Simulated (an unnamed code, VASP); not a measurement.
# Cross-check of Cu16Te (Cu(111)-(2x2)-Te, top site) between VASP and the unnamed code, part 2 of 3

One calculation is typed for both programs; each brings its own data sets. How far apart do they land? Of the first pair: The structure shown is the start of the unnamed-code relaxation below; VASP solves that cell, so the two are compared at the walk's first step.

VASP 6.6.1 and the unnamed code.

So far: Starting point; the unnamed code: relaxation, PBEsol.

**3. VASP: single point, PBEsol, start cell, pair 1**

Level of this step: PBEsol, no spin polarisation; plane waves and PAW (Cu, Te) (VASP).

The same cell, functional, mesh and smearing now go to VASP, with its own data sets.

Lines of VASP's logs that name or quote its potential files are left out.

Input file INCAR:

```
SYSTEM = Cu16Te
PREC = Accurate
ENCUT = 520
EDIFF = 1E-06
NELM = 120
ISMEAR = -1
SIGMA = 0.1
LREAL = .FALSE.
ALGO = Normal
GGA = PS
NBANDS = 112
LASPH = .TRUE.
LORBIT = 11
LWAVE = .FALSE.
LCHARG = .FALSE.
ISIF = 2
LDIPOL = .TRUE.
IDIPOL = 3
DIPOL = 0.5 0.5 0.459
LVHAR = .TRUE.
GGA_COMPAT = .FALSE.
NELMDL = -8
KPAR = 4
```

Input file POSCAR:

```
Cu16Te
1.0
    5.1053109602      0.0000000000      0.0000000000
    2.5526554801      4.4213289857      0.0000000000
    0.0000000000      0.0000000000     26.0061739527
Cu Te
16 1
Direct
    0.0000000000      0.0000000000      0.3268454643
    0.0000000685      0.4999999657      0.3268454643
    0.4999999657      0.0000000685      0.3268454643
    0.4999999657      0.4999999657      0.3268454643
    0.1666666632      0.1666666632      0.4069892795
    0.1666666632      0.6666666735      0.4069892795
    0.6666666735      0.1666666632      0.4069892795
    0.6666666667      0.6666666667      0.4069892795
    0.3333333333      0.3333333333      0.4871331332
    0.3333332611      0.8333333694      0.4871331332
    0.8333333694      0.3333332611      0.4871331332
    0.8333333694      0.8333333694      0.4871331332
    0.0000000000      0.0000000000      0.5672769484
    0.0000000685      0.4999999657      0.5672769484
    0.4999999657      0.0000000685      0.5672769484
    0.4999999657      0.4999999657      0.5672769484
    0.0000000000      0.0000000000      0.6731545375
```

Input file KPOINTS:

```
Automatic mesh
0
Gamma
6 6 1
0 0 0
```

PAW data sets: Cu and Te (PBE family, release 64).

Started as:

```sh
> mpirun -np 4 vasp_std
```

Numbers of over 12 decimals in the logs are rounded to 6 here.

The log of the run:

```text
[banner, memory and clock lines left out]
running    4 mpi-ranks, on    1 nodes
 distrk:  each k-point on    1 cores,    4 groups
 distr:  one band on    1 cores,    1 groups

 POSCAR found type information on POSCAR CuTe
 POSCAR found :  2 types and      17 ions
|                                                                             |
|               ----> ADVICE to this user running VASP <----                  |
|                                                                             |
|     You have a (more or less) 'large supercell' and for larger cells it     |
|     might be more efficient to use real-space projection operators.         |
|     Therefore, try LREAL= Auto in the INCAR file.                           |
|     Mind: For very accurate calculation, you might also keep the            |
|     reciprocal projection scheme (i.e. LREAL=.FALSE.).                      |
|                                                                             |

|                                                                             |
|               ----> ADVICE to this user running VASP <----                  |
|                                                                             |
|     You enforced a specific xc type in the INCAR file but a different       |
|     [... a line on the potential file left out ...]
|     I HOPE YOU KNOW WHAT YOU ARE DOING!                                     |
|                                                                             |

 LDA part: xc-table for (Slater+PW92), standard interpolation
 POSCAR, INCAR and KPOINTS ok, starting setup
 FFT: planning ... GRIDC
 FFT: planning ... GRID_SOFT
 FFT: planning ... GRID
 WAVECAR not read
 entering main loop
       N       E                     dE             d eps       ncg     rms          rms(c)
DAV:   1     0.168891028014E+04    0.16889E+04   -0.75980E+04  1568   0.195E+03
DAV:   2     0.143853298245E+03   -0.15451E+04   -0.14929E+04  1568   0.431E+02
DAV:   3    -0.703079933848E+02   -0.21416E+03   -0.19951E+03  1656   0.212E+02
DAV:   4    -0.840340250299E+02   -0.13726E+02   -0.13252E+02  1976   0.657E+01
DAV:   5    -0.844489537260E+02   -0.41493E+00   -0.41376E+00  2096   0.999E+00
DAV:   6    -0.844661590822E+02   -0.17205E-01   -0.17203E-01  2384   0.162E+00
DAV:   7    -0.844664222923E+02   -0.26321E-03   -0.26321E-03  2416   0.216E-01
DAV:   8    -0.844664307211E+02   -0.84289E-05   -0.84286E-05  2416   0.354E-02    0.343E+01
DAV:   9    -0.902686126494E+02   -0.58022E+01   -0.20377E+02  1848   0.186E+02    0.219E+01
DAV:  10    -0.117400072150E+03   -0.27131E+02   -0.23915E+02  1984   0.272E+02    0.705E+01
DAV:  11    -0.738371876275E+02    0.43563E+02   -0.14286E+02  2496   0.958E+01    0.139E+01
DAV:  12    -0.673647922609E+02    0.64724E+01   -0.23525E+01  2672   0.728E+01    0.532E+00
DAV:  13    -0.675873563364E+02   -0.22256E+00   -0.11469E+01  2024   0.456E+01    0.369E+00
DAV:  14    -0.675805219733E+02    0.68344E-02   -0.53538E+00  1824   0.253E+01    0.223E+00
[...]
DAV:  52    -0.675268741214E+02    0.25585E-03   -0.26077E-04  1760   0.224E-01    0.116E-01
DAV:  53    -0.675267469143E+02    0.12721E-03   -0.20674E-04  1784   0.197E-01    0.677E-02
DAV:  54    -0.675267158328E+02    0.31082E-04   -0.17432E-04  1840   0.136E-01    0.432E-02
DAV:  55    -0.675267196127E+02   -0.37799E-05   -0.43950E-05  1744   0.627E-02    0.423E-02
DAV:  56    -0.675267180827E+02    0.15300E-05   -0.16632E-05  1744   0.470E-02    0.288E-02
DAV:  57    -0.675267292174E+02   -0.11135E-04   -0.95213E-06  1800   0.540E-02    0.197E-02
DAV:  58    -0.675267332850E+02   -0.40676E-05   -0.82344E-06  1736   0.378E-02    0.132E-02
DAV:  59    -0.675267338171E+02   -0.53212E-06   -0.63195E-06  1712   0.337E-02
   1 F= -.67526734E+02 E0= -.67384168E+02  d E =-.285131E+00
```

Hardware: 4 MPI ranks of Intel Xeon 6975P-C (Granite Rapids), shared host.

From OUTCAR (step 3):

```text
ion  position               nearest neighbor table
   1  0.000  0.000  0.327-   5 2.55   6 2.55   7 2.55   2 2.55   3 2.55   4 2.55   4 2.55   2 2.55
                             3 2.55
   2  0.000  0.500  0.327-   3 2.55   4 2.55   5 2.55   6 2.55   8 2.55   1 2.55   1 2.55   3 2.55
                             4 2.55
   3  0.500  0.000  0.327-   2 2.55   4 2.55   5 2.55   7 2.55   8 2.55   1 2.55   1 2.55   2 2.55
                             4 2.55
   4  0.500  0.500  0.327-   3 2.55   2 2.55   7 2.55   6 2.55   8 2.55   1 2.55   1 2.55   3 2.55
                             2 2.55
   5  0.167  0.167  0.407-   2 2.55   3 2.55   1 2.55   6 2.55   7 2.55   8 2.55   8 2.55   6 2.55
                             7 2.55  10 2.55  11 2.55   9 2.55
   6  0.167  0.667  0.407-   4 2.55   2 2.55   1 2.55   5 2.55   7 2.55   8 2.55   8 2.55   7 2.55
                             5 2.55  12 2.55  10 2.55   9 2.55
   7  0.667  0.167  0.407-   4 2.55   3 2.55   1 2.55   6 2.55   5 2.55   8 2.55   8 2.55   6 2.55
                             5 2.55  12 2.55  11 2.55   9 2.55
   8  0.667  0.667  0.407-   3 2.55   2 2.55   4 2.55   7 2.55   6 2.55   5 2.55   5 2.55   7 2.55
                             6 2.55  12 2.55  11 2.55  10 2.55
   9  0.333  0.333  0.487-  15 2.55  14 2.55  16 2.55  10 2.55  12 2.55  12 2.55  10 2.55  11 2.55
                            11 2.55   6 2.55   5 2.55   7 2.55
  10  0.333  0.833  0.487-  13 2.55  11 2.55  12 2.55  16 2.55  15 2.55   9 2.55   9 2.55   5 2.55
                             6 2.55  11 2.55  12 2.55   8 2.55
  11  0.833  0.333  0.487-  13 2.55  12 2.55  10 2.55  14 2.55  16 2.55   9 2.55   9 2.55   5 2.55
                             7 2.55  10 2.55  12 2.55   8 2.55
  12  0.833  0.833  0.487-  13 2.55  11 2.55  10 2.55  14 2.55  15 2.55   9 2.55   9 2.55   7 2.55
                             6 2.55  11 2.55  10 2.55   8 2.55
  13  0.000  0.000  0.567-  11 2.55  10 2.55  12 2.55  14 2.55  15 2.55  16 2.55  16 2.55  14 2.55
                            15 2.55  17 2.75
  14  0.000  0.500  0.567-   9 2.55  15 2.55  16 2.55  12 2.55  11 2.55  13 2.55  13 2.55  15 2.55
                            16 2.55
  15  0.500  0.000  0.567-   9 2.55  14 2.55  16 2.55  10 2.55  12 2.55  13 2.55  13 2.55  14 2.55
                            16 2.55
  16  0.500  0.500  0.567-   9 2.55  15 2.55  14 2.55  10 2.55  11 2.55  13 2.55  13 2.55  15 2.55
                            14 2.55
  17  0.000  0.000  0.673-  13 2.75

  LATTYP: Found a hexagonal cell.
 ALAT       =     5.1053109602
 C/A-ratio  =     5.0939451398

 Subroutine GETGRP returns: Found  6 space group operations
 (whereof  6 operations were pure point group operations)

The static configuration has the point symmetry C_3v.

 Found      7 irreducible k-points:

   k-points           NKPTS =      7   k-points in BZ     NKDIM =      7   number of bands    NBANDS=    112

   dimension x,y,z NGX =    40 NGY =   40 NGZ =  196
   dimension x,y,z NGXF=    80 NGYF=   80 NGZF=  392

   ENCUT  =  520.0 eV  38.22 Ry    6.18 a.u.   9.49  9.49 48.35*2*pi/ulx,y,z

   NELECT =     182.0000    total number of electrons

 k-points in reciprocal lattice and weights: Automatic mesh
   0.00000000  0.00000000  0.00000000       0.028
   0.16666667 -0.00000000  0.00000000       0.167
   0.33333333 -0.00000000  0.00000000       0.167
   0.50000000 -0.00000000  0.00000000       0.083
   0.33333333  0.16666667  0.00000000       0.167
   0.50000000  0.16666667  0.00000000       0.333
  -0.33333333  0.33333333  0.00000000       0.056

 dipolmoment           0.000000      0.000000      0.057444 electrons x Angstroem

 average (electrostatic) potential at core
       1 -71.2545       2 -71.2448       3 -71.2448       4 -71.2448       5 -71.4953
       6 -71.4953       7 -71.4953       8 -71.4938       9 -71.4716      10 -71.4636
      11 -71.4636      12 -71.4636      13 -71.4114      14 -71.1292      15 -71.1292
      16 -71.1292      17 -94.0775

 E-fermi :  -0.5557

 k-point     1 :       0.0000    0.0000    0.0000
  band No.  band energies     occupation
    ...
     85      -1.7584      1.99999
     86      -1.1327      1.99378
     87      -0.9743      1.97003
     88      -0.9743      1.97003
     89      -0.7214      1.67971
     90      -0.4312      0.44709
     91      -0.4312      0.44709
     92       0.2646      0.00055
     93       0.3670      0.00020
     94       0.3670      0.00020
    ...

 k-point     2 :       0.1667   -0.0000    0.0000
  band No.  band energies     occupation
    ...
     88      -0.8815      1.92593
     89      -0.8146      1.86029
     90      -0.6644      1.49551
     91      -0.6046      1.23988
     92      -0.5116      0.78310
     93       0.0302      0.00569
     94       0.1552      0.00163
     95       0.4514      0.00008
     96       0.9990      0.00000
     97       1.1963      0.00000
    ...

 k-point     3 :       0.3333   -0.0000    0.0000
  band No.  band energies     occupation
    ...
     88      -1.2312      1.99767
     89      -0.8435      1.89350
     90      -0.6531      1.45187
     91      -0.5722      1.08250
     92      -0.4692      0.59259
     93      -0.0457      0.01212
     94       0.1222      0.00227
     95       0.1593      0.00157
     96       1.3135      0.00000
     97       1.4889      0.00000
    ...

  Total      -11.4442940    -11.4442940    -13.3292406      0.0000000      0.0000000      0.0000000
  in kB      -31.2354734    -31.2354734    -36.3801509      0.0000000      0.0000000      0.0000000
  external PRESSURE =     -32.9503659 kB  Pullay stress =       0.0000000 kB

  energy-cutoff  :      520.00
  volume of cell :      587.02
      direct lattice vectors                 reciprocal lattice vectors
     5.105310960  0.000000000  0.000000000     0.195874455 -0.113088169  0.000000000
     2.552655480  4.421328986  0.000000000     0.000000000  0.226176338  0.000000000
     0.000000000  0.000000000 26.006173953     0.000000000  0.000000000  0.038452408

 POSITION                                       TOTAL-FORCE (eV/Angst)
 -----------------------------------------------------------------------------------
      0.00000      0.00000      8.50000         0.000000     -0.000000      0.266747
      1.27633      2.21066      8.50000        -0.002969      0.001714      0.252646
      2.55266      0.00000      8.50000         0.000000     -0.003428      0.252646
      3.82898      2.21066      8.50000         0.002969      0.001714      0.252646
      1.27633      0.73689     10.58423         0.010488      0.006055     -0.013799
      2.55266      2.94755     10.58423         0.000000     -0.012111     -0.013799
      3.82898      0.73689     10.58423        -0.010488      0.006055     -0.013799
      5.10531      2.94755     10.58423         0.000000     -0.000000     -0.032150
      2.55266      1.47378     12.66847         0.000000     -0.000000      0.070822
      3.82898      3.68444     12.66847         0.015038     -0.008682      0.054268
      5.10531      1.47378     12.66847         0.000000      0.017364      0.054268
      6.38164      3.68444     12.66847        -0.015038     -0.008682      0.054268
      0.00000      0.00000     14.75270         0.000000      0.000000      0.931302
      1.27633      2.21066     14.75270        -0.007793      0.004499      0.105060
      2.55266      0.00000     14.75270        -0.000000     -0.008998      0.105060
      3.82898      2.21066     14.75270         0.007793      0.004499      0.105060
      0.00000      0.00000     17.50617         0.000000      0.000000     -2.431248
 -----------------------------------------------------------------------------------
    total drift:                               -0.000001     -0.000001     -0.013012

  FREE ENERGIE OF THE ION-ELECTRON SYSTEM (eV)
  ---------------------------------------------------
  free  energy   TOTEN  =       -67.5267338171 eV

  energy  without entropy=      -67.2416027793  energy(sigma->0) =      -67.38416830

 vacuum level on the upper side and lower side of the slab         4.857         4.396

 total charge
# of ion       s       p       d       tot
------------------------------------------
    1        0.452   0.298   9.180   9.930
    2        0.456   0.297   9.179   9.931
    3        0.456   0.297   9.179   9.931
    4        0.456   0.297   9.179   9.931
    5        0.448   0.384   9.172  10.003
    6        0.448   0.384   9.172  10.003
    7        0.448   0.384   9.172  10.003
    8        0.449   0.383   9.171  10.004
    9        0.446   0.386   9.169  10.001
   10        0.447   0.389   9.167  10.003
   11        0.447   0.389   9.167  10.003
   12        0.447   0.389   9.167  10.003
   13        0.437   0.364   9.145   9.946
   14        0.430   0.292   9.195   9.917
   15        0.430   0.292   9.195   9.917
   16        0.430   0.292   9.195   9.917
   17        1.405   1.800   0.008   3.214
--------------------------------------------------
tot          8.529   7.315 146.811 162.656

[... 3 further parts left out ...]
```

This run has no spin polarisation, so a moment on Cu, if there is one, isn't seen.

**4. Comparison**

Known differences besides the potentials themselves: the data sets hold 320 valence electrons in the unnamed code (on its default PAW (the set named soft_2) files) and 182 in VASP; the cutoff is 420 eV in the unnamed code and 520 eV in VASP; the unnamed code makes its cores anew for this functional, VASP keeps those of its PBE data sets. Total energies have different zeros and are not compared.

Forces on 7 of the 17 atoms, those with the largest forces and the largest differences (eV/Å; atoms numbered as in POSCAR):

```tsv
atom	unnamed code x, y, z	VASP x, y, z
Cu1	0.000, 0.000, 0.291	0.000, 0.000, 0.267
Cu2	-0.003, 0.002, 0.278	-0.003, 0.002, 0.253
Cu3	0.000, -0.004, 0.278	0.000, -0.003, 0.253
Cu4	0.003, 0.002, 0.278	0.003, 0.002, 0.253
Cu13	0.000, 0.000, 0.926	0.000, 0.000, 0.931
Cu16	0.008, 0.004, 0.081	0.008, 0.004, 0.105
Te17	0.000, 0.000, -2.444	0.000, 0.000, -2.431
```

The forces differ by 9.4 meV/Å r.m.s., which is 2.5 % of the r.m.s. force of 0.373 eV/Å (both taken over all components). Where the cell holds vacuum, a pressure given here is an average over it and none of the material.

**5. The unnamed code: relaxation, PBEsol**

This run makes the geometry at which the two programs are then compared.

The structure compared here is the end of the unnamed-code relaxation.

This is the run of step 2 again, met here at its other cell.

**6. VASP: single point, PBEsol, relaxed atoms in a fixed cell, pair 2**

The same cell, functional, mesh and smearing now go to VASP, with its own data sets.

Changes to INCAR since step 3:

```diff
@@ -18,3 +18,3 @@
 IDIPOL = 3
-DIPOL = 0.5 0.5 0.459
+DIPOL = 0.5 0.5 0.456
 LVHAR = .TRUE.
```

Input file POSCAR:

```
Cu16Te
1.0
    5.1053109602      0.0000000000      0.0000000000
    2.5526554801      4.4213289857      0.0000000000
    0.0000000000      0.0000000000     26.0061739527
Cu Te
16 1
Direct
    0.0000000000      0.0000000000      0.3268454643
    0.0000000000      0.5000000000      0.3268454643
    0.5000000000      0.0000000000      0.3268454643
    0.5000000000      0.5000000000      0.3268454643
    0.1666666667      0.1666666667      0.4069892977
    0.1666666667      0.6666666667      0.4069892977
    0.6666666667      0.1666666667      0.4069892977
    0.6666666667      0.6666666667      0.4069892977
    0.3333333333      0.3333333333      0.4872848241
    0.3419338251      0.8290330874      0.4840995919
    0.8290330874      0.3419338251      0.4840995919
    0.8290330874      0.8290330874      0.4840995919
    0.0000000000      0.0000000000      0.5543432080
    0.9983493596      0.5008253202      0.5670548095
    0.5008253202      0.9983493596      0.5670548095
    0.5008253202      0.5008253202      0.5670548095
    0.0000000000      0.0000000000      0.6443018796
```

KPOINTS is that of step 3.

Started as:

```sh
> mpirun -np 4 vasp_std
```

The log of the run:

```text
[banner, memory and clock lines left out]
running    4 mpi-ranks, on    1 nodes
[...]
[... a notice as in an earlier step ...]

 [... a notice as in an earlier step ...]

 LDA part: xc-table for (Slater+PW92), standard interpolation
 POSCAR, INCAR and KPOINTS ok, starting setup
[...]
entering main loop
       N       E                     dE             d eps       ncg     rms          rms(c)
DAV:   1     0.170182514265E+04    0.17018E+04   -0.76199E+04  1568   0.196E+03
DAV:   2     0.149134033576E+03   -0.15527E+04   -0.14987E+04  1568   0.432E+02
DAV:   3    -0.704680744821E+02   -0.21960E+03   -0.20507E+03  1680   0.214E+02
DAV:   4    -0.843452709082E+02   -0.13877E+02   -0.13425E+02  1896   0.677E+01
[...]
DAV:  35    -0.685311595731E+02   -0.38267E-05   -0.15519E-07  1064   0.378E-03    0.429E-04
DAV:  36    -0.685311611149E+02   -0.15418E-05   -0.15886E-07  1032   0.266E-03    0.544E-04
DAV:  37    -0.685311617321E+02   -0.61717E-06   -0.61953E-08   992   0.233E-03
   1 F= -.68531162E+02 E0= -.68422674E+02  d E =-.216976E+00
```

Parts of OUTCAR (step 6):

```text
  Total       -9.9907571     -9.9907571     -1.9396624      0.0000000      0.0000000     -0.0000000
  in kB      -27.2682640    -27.2682640     -5.2940158      0.0000000      0.0000000     -0.0000000
  external PRESSURE =     -19.9435146 kB  Pullay stress =       0.0000000 kB

 POSITION                                       TOTAL-FORCE (eV/Angst)
 -----------------------------------------------------------------------------------
      0.00000      0.00000      8.50000        -0.000000     -0.000000      0.256724
      1.27633      2.21066      8.50000        -0.020471      0.011819      0.271345
      2.55266      0.00000      8.50000         0.000000     -0.023637      0.271345
      3.82898      2.21066      8.50000         0.020471      0.011819      0.271345
      1.27633      0.73689     10.58423         0.060681      0.035034     -0.207252
      2.55266      2.94755     10.58423        -0.000000     -0.070068     -0.207252
      3.82898      0.73689     10.58423        -0.060681      0.035034     -0.207252
      5.10531      2.94755     10.58423        -0.000000     -0.000000     -0.552128
      2.55266      1.47378     12.67241        -0.000000     -0.000000      0.007453
      3.86191      3.66543     12.58958         0.000782     -0.000452      0.004220
      5.10531      1.51180     12.58958        -0.000000      0.000903      0.004220
      6.34871      3.66543     12.58958        -0.000782     -0.000452      0.004220
      0.00000      0.00000     14.41635        -0.000000     -0.000000     -0.000816
      6.37532      2.21431     14.74693         0.001272     -0.000734      0.021363
[...]
-----------------------------------------------------------------------------------
    total drift:                                0.000016      0.000009     -0.014428

  FREE ENERGIE OF THE ION-ELECTRON SYSTEM (eV)
  ---------------------------------------------------
  free  energy   TOTEN  =       -68.5311617321 eV

  energy  without entropy=      -68.3141859675  energy(sigma->0) =      -68.42267385

[... 2 parts as in an earlier step ...]

[... 1 further part left out ...]
[key lines of the parts left out:]
E-fermi :  -0.3396
```

**7. Comparison**

What differs besides the data sets and the points named for the pairs above, as far as they apply: the data sets hold 320 valence electrons in the unnamed code (on its default PAW (the set named soft_2) files) and 182 in VASP. Total energies have different zeros and are not compared.

The two programs side by side:

```tsv
quantity	unnamed code	VASP	difference
work function, lower of the two faces (eV)	4.89	4.90	-0.01
work function, higher of the two faces (eV)	4.93	4.90	+0.03
```

Forces on 7 of the 17 atoms, those with the largest forces and the largest differences (eV/Å; atoms numbered as in POSCAR):

```tsv
atom	unnamed code x, y, z	VASP x, y, z
Cu1	0.000, 0.000, 0.280	0.000, 0.000, 0.257
Cu2	-0.021, 0.012, 0.296	-0.020, 0.012, 0.271
Cu3	0.000, -0.024, 0.296	0.000, -0.024, 0.271
Cu4	0.021, 0.012, 0.296	0.020, 0.012, 0.271
Cu5	0.060, 0.035, -0.206	0.061, 0.035, -0.207
Cu7	-0.060, 0.035, -0.206	-0.061, 0.035, -0.207
Cu8	0.000, 0.000, -0.549	0.000, 0.000, -0.552
```

The forces differ by 9.2 meV/Å r.m.s., which is 7.6 % of the r.m.s. force of 0.120 eV/Å (both taken over all components). Where the cell holds vacuum, a pressure given here is an average over it and none of the material.

[end of part 2 of 3]

[Lines on the potential files, build, host, timing and source positions are cut from VASP's logs without a mark.]

[Logs are printed without paths, hosts, clocks, repeated set-up lines and the standing remarks that a program may print on its own settings, such as how far it seeks lower states.]

[Hosts, paths, dates, database ids (printed as entryN), source tags and the programs' standing remarks are cut or masked in the printed files.]

[VASP runs that did not converge can be left out without a line of their own.]
